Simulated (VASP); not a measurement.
# ZnCH₄S: harmonic vibrations of a molecule

ZnCH₄S, molecule in box, 7 atoms in the cell. PBE, harmonic vibrations; PAW potentials C, Zn, S, H (PBE set).

## Input

INCAR.step1:
```
SYSTEM = ZnH4CS
PREC = Accurate
ENCUT = 400
EDIFF = 1E-8
ISMEAR = 0
SIGMA = 0.01
ISYM = 0
LREAL = .FALSE.
LASPH = .TRUE.
NELM = 100
ALGO = Normal
LWAVE = .FALSE.
LCHARG = .FALSE.
IBRION = 2
NSW = 60
ISIF = 2
EDIFFG = -0.002
POTIM = 0.5
```

INCAR.step2, as INCAR.step1 but for:
```
- IBRION = 2
- NSW = 60
- ISIF = 2
- EDIFFG = -0.002
- POTIM = 0.5
+ IBRION = 5
+ NFREE = 2
+ POTIM = 0.015
+ NSW = 1
```

KPOINTS:
```
k-points
0
Gamma
  1 1 1
```

POSCAR.step1:
```
ZnH4CS
1.0
   14.0000000000      0.0000000000      0.0000000000
    0.0000000000     13.0000000000      0.0000000000
    0.0000000000      0.0000000000     12.0000000000
C Zn S H
1 1 1 4
Direct
    0.3984214300      0.5586307700      0.4701541700
    0.4970857100      0.4749692300      0.5373458300
    0.6069214300      0.3804846200      0.6148875000
    0.3343214300      0.5129923100      0.4545791700
    0.4230428600      0.5900461500      0.3907791700
    0.3795428600      0.6227461500      0.5246458300
    0.6675357100      0.3933384600      0.5290875000
```

Commands (each step's output is kept before the next begins):
```
cat potpaw_PBE.64/C/POTCAR potpaw_PBE.64/Zn/POTCAR potpaw_PBE.64/S/POTCAR potpaw_PBE.64/H/POTCAR > POTCAR
cp INCAR.step1 INCAR
cp POSCAR.step1 POSCAR
mpirun -np 8 vasp_gam > vasp.out
cp CONTCAR POSCAR
cp INCAR.step2 INCAR
mpirun -np 8 vasp_gam > vasp.out
```

## Result

- Vibrations (cm⁻¹; a negative value is imaginary): 3065, 3063, 2980, 2619, 1406, 1406, 1164, 701, 696, 601, 575, 365, 118, 113, 35
- Zero-point energy (eV): 1.172
- Translations and rotations, which should read zero (cm⁻¹): -17, -13, -9, -1, 10, 20
- Vibrational entropy at 298 K (meV/K): 0.634
- Displaced cells: 42
- Ionic steps, all stages: 69
- Electronic steps, all stages: 1176

VASP 6.6.1 took 1343 s on 8 cores (Intel Xeon Platinum 8488C (Sapphire Rapids)), a shared host.
